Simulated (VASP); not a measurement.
## PbF2 (Fluorocronite): NMR shieldings

Aim: NMR shielding tensors and field gradients of PbF2 (Fluorocronite). The cell is of the fluorite type, one of the forms listed for this formula, which need not be the common one. The start is a cell from a database of measured crystal structures.

Calculated with VASP 6.6.1; PBE; plane waves and PAW (Pb_d, F), in the first sound run; inputs show where later runs differ.

The database entry behind the starting cell differs from later determinations by our own check (0.1 to 0.3 % short, probably kX units), so it need not match the best structure at ambient conditions.

## 1. The starting structure

It takes space group Fm-3m (No. 225, cubic). The conventional cell has a = 5.927 Å, b = 5.927 Å, c = 5.927 Å, α = 90.00°, β = 90.00°, γ = 90.00°. Nearest to Pb lie 8 F at 2.57 Å. Nearest to F lie 4 Pb at 2.57 Å. Farther neighbours and most contacts between anions are not listed.

Coordinates:

```cif
data_structure
_symmetry_space_group_name_H-M 'Fm-3m'
_symmetry_Int_Tables_number 225
_cell_length_a 5.9273
_cell_length_b 5.9273
_cell_length_c 5.9273
_cell_angle_alpha 90.000
_cell_angle_beta 90.000
_cell_angle_gamma 90.000
_cell_volume 208.25
loop_
_atom_site_label
_atom_site_type_symbol
_atom_site_symmetry_multiplicity
_atom_site_Wyckoff_symbol
_atom_site_fract_x
_atom_site_fract_y
_atom_site_fract_z
_atom_site_occupancy
Pb1 Pb 4 a 0.00000 0.00000 0.00000 1
F1 F 8 c 0.25000 0.25000 0.75000 1
```

## 2. Ground state

The next steps need an insulator, so the gap is checked first.

INCAR reads:

```
SYSTEM = PbF2
PREC = Accurate
ENCUT = 520
EDIFF = 1E-07
NELM = 100
ISMEAR = 0
SIGMA = 0.01
LREAL = .FALSE.
ALGO = Normal
GGA = PE
NBANDS = 20
LORBIT = 11
LWAVE = .FALSE.
LCHARG = .FALSE.
KPAR = 2
```

POSCAR reads:

```
PbF2
1.0
    0.0000000000      2.9636600000      2.9636600000
    2.9636600000      0.0000000000      2.9636600000
    2.9636600000      2.9636600000      0.0000000000
Pb F
1 2
Direct
    0.0000000000      0.0000000000      0.0000000000
    0.7500000000      0.7500000000      0.7500000000
    0.2500000000      0.2500000000      0.2500000000
```

KPOINTS reads:

```
Automatic mesh
0
Gamma
6 6 6
0 0 0
```

PAW data sets: Pb_d and F (PBE family, release 64).

Run with:

```bash
$ mpirun -np 2 vasp_std
```

The program printed:

```text
[banner, memory and clock lines left out]
running    2 mpi-ranks, on    1 nodes
 distrk:  each k-point on    1 cores,    2 groups
 distr:  one band on    1 cores,    1 groups

 POSCAR found type information on POSCAR PbF
 POSCAR found :  2 types and       3 ions
 LDA part: xc-table for (Slater+PW92), standard interpolation
 POSCAR, INCAR and KPOINTS ok, starting setup
 FFT: planning ... GRIDC
 FFT: planning ... GRID_SOFT
 FFT: planning ... GRID
 WAVECAR not read
 entering main loop
       N       E                     dE             d eps       ncg     rms          rms(c)
DAV:   1     0.306238160106E+03    0.30624E+03   -0.15157E+04   648   0.160E+03
DAV:   2     0.116193464383E+02   -0.29462E+03   -0.27995E+03   704   0.436E+02
DAV:   3    -0.154749355864E+02   -0.27094E+02   -0.26823E+02   756   0.144E+02
DAV:   4    -0.162412122683E+02   -0.76628E+00   -0.76572E+00   720   0.257E+01
DAV:   5    -0.162683752859E+02   -0.27163E-01   -0.27161E-01   792   0.502E+00    0.800E+00
DAV:   6    -0.143407432641E+02    0.19276E+01   -0.92370E+00   884   0.243E+01    0.266E+00
DAV:   7    -0.143384452269E+02    0.22980E-02   -0.44613E-01   664   0.421E+00    0.155E+00
DAV:   8    -0.143357975187E+02    0.26477E-02   -0.98883E-02   652   0.362E+00    0.513E-01
DAV:   9    -0.143329366461E+02    0.28609E-02   -0.18711E-02   824   0.104E+00    0.102E-01
DAV:  10    -0.143340763340E+02   -0.11397E-02   -0.14538E-03   644   0.345E-01    0.308E-02
DAV:  11    -0.143340670554E+02    0.92786E-05   -0.11386E-04   732   0.953E-02    0.977E-03
DAV:  12    -0.143340778185E+02   -0.10763E-04   -0.28481E-05   668   0.471E-02    0.880E-03
DAV:  13    -0.143340763340E+02    0.14845E-05   -0.96975E-06   876   0.308E-02    0.998E-04
DAV:  14    -0.143340763962E+02   -0.62208E-07   -0.49463E-07   676   0.551E-03
   1 F= -.14334076E+02 E0= -.14334076E+02  d E =-.119375E-24
```

Wall time 5.2 s (2 MPI ranks of Intel Xeon Platinum 8559C (Emerald Rapids), shared host); peak memory 0.33 GiB.

Lines that name or quote the potential files are left out of all logs, and their timing lines are given in words.

OUTCAR, selected parts (step 2):

```text
ion  position               nearest neighbor table
   1  0.000  0.000  0.000-   2 2.57   2 2.57   2 2.57   3 2.57   3 2.57   3 2.57   3 2.57   2 2.57

  LATTYP: Found a face centered cubic cell.
 ALAT       =     5.9273200000

 Subroutine GETGRP returns: Found 48 space group operations
 (whereof 48 operations were pure point group operations)

The static configuration has the point symmetry O_h .

 Found     16 irreducible k-points:

   k-points           NKPTS =     16   k-points in BZ     NKDIM =     16   number of bands    NBANDS=     20

   dimension x,y,z NGX =    32 NGY =   32 NGZ =   32
   dimension x,y,z NGXF=    64 NGYF=   64 NGZF=   64

   ENCUT  =  520.0 eV  38.22 Ry    6.18 a.u.   7.79  7.79  7.79*2*pi/ulx,y,z

   NELECT =      28.0000    total number of electrons

 k-points in reciprocal lattice and weights: Automatic mesh
   0.00000000  0.00000000  0.00000000       0.005
   0.16666667  0.00000000  0.00000000       0.037
   0.33333333  0.00000000  0.00000000       0.037
   0.50000000  0.00000000  0.00000000       0.019
   0.16666667  0.16666667  0.00000000       0.028
   0.33333333  0.16666667  0.00000000       0.111
   0.50000000  0.16666667  0.00000000       0.111
  -0.33333333  0.16666667  0.00000000       0.111
  -0.16666667  0.16666667  0.00000000       0.056
[...]
-0.33333333  0.33333333  0.16666667       0.111
  -0.33333333  0.50000000  0.16666667       0.056

 average (electrostatic) potential at core
       1 -93.0517       2 -75.2908       3 -75.2908

 E-fermi :   1.9381

 k-point     1 :       0.0000    0.0000    0.0000
  band No.  band energies     occupation
    ...
     10      -0.5850      2.00000
     11      -0.5850      2.00000
     12      -0.0887      2.00000
     13      -0.0887      2.00000
     14      -0.0887      2.00000
     15       8.6645      0.00000
     16       8.6645      0.00000
     17       8.6645      0.00000
     18      12.5316      0.00000
     19      17.0386      0.00000
    ...

 k-point     2 :       0.1667    0.0000    0.0000
  band No.  band energies     occupation
    ...
     10      -0.6376      2.00000
     11      -0.6376      2.00000
     12      -0.1309      2.00000
     13      -0.1309      2.00000
     14       0.5553      2.00000
     15       7.8632      0.00000
     16       8.8829      0.00000
     17       8.8829      0.00000
     18      13.9350      0.00000
     19      16.4067      0.00000
    ...

 k-point     3 :       0.3333    0.0000    0.0000
  band No.  band energies     occupation
    ...
     10      -0.7399      2.00000
     11      -0.7398      2.00000
     12      -0.2150      2.00000
     13      -0.2150      2.00000
     14       1.4663      2.00000
     15       7.1086      0.00000
     16       9.3298      0.00000
     17       9.3298      0.00000
     18      15.0971      0.00000
     19      15.8040      0.00000
    ...

  Total        0.8075756      0.8075756      0.8075756     -0.0000000      0.0000000     -0.0000000
  in kB       24.8529904     24.8529904     24.8529904     -0.0000000      0.0000000     -0.0000000
  external PRESSURE =      24.8529904 kB  Pullay stress =       0.0000000 kB

  energy-cutoff  :      520.00
  volume of cell :       52.06
      direct lattice vectors                 reciprocal lattice vectors
     0.000000000  2.963660000  2.963660000    -0.168710311  0.168710311  0.168710311
     2.963660000  0.000000000  2.963660000     0.168710311 -0.168710311  0.168710311
     2.963660000  2.963660000  0.000000000     0.168710311  0.168710311 -0.168710311

 POSITION                                       TOTAL-FORCE (eV/Angst)
 -----------------------------------------------------------------------------------
      0.00000      0.00000      0.00000         0.000000     -0.000000      0.000000
      4.44549      4.44549      4.44549        -0.000000      0.000000      0.000000
      1.48183      1.48183      1.48183        -0.000000      0.000000     -0.000000
 -----------------------------------------------------------------------------------
    total drift:                                0.000000     -0.000000      0.000000

  FREE ENERGIE OF THE ION-ELECTRON SYSTEM (eV)
  ---------------------------------------------------
  free  energy   TOTEN  =       -14.3340763962 eV

  energy  without entropy=      -14.3340763962  energy(sigma->0) =      -14.33407640

 total charge
# of ion       s       p       d       tot
------------------------------------------
    1        1.555   0.286   9.866  11.707
    2        1.742   4.326   0.000   6.068
    3        1.742   4.326   0.000   6.068
--------------------------------------------------
tot          5.039   8.939   9.866  23.844

[... 3 further parts left out ...]
```

The gap is read on the k-mesh alone, so it is an upper bound where the band edges lie off the mesh.

This step gave:

- free energy (TOTEN): -14.33 eV
- Fermi energy: 1.938 eV
- pressure: 2.485 GPa
- gap on the k-mesh: 4.438 eV
- least direct gap on the k-mesh: 4.563 eV

The cell has a gap of 4.44 eV on this mesh and a pressure of +2.5 GPa, which holds the misfit of the given cell and coordinates with this functional, and any error of cutoff, mesh and data sets. Spin-orbit coupling is left out, which can shift or reorder these edges.

(Part 1 of 3 ends here.)

[Lines on the potential files, build, host, timing and source positions are cut from VASP's logs without a mark.]

[Logs are printed without paths, hosts, clocks, repeated set-up lines and the standing remarks that a program may print on its own settings, such as how far it seeks lower states.]

[Hosts, paths, dates, database ids (printed as entryN), source tags and the programs' standing remarks are cut or masked in the printed files.]
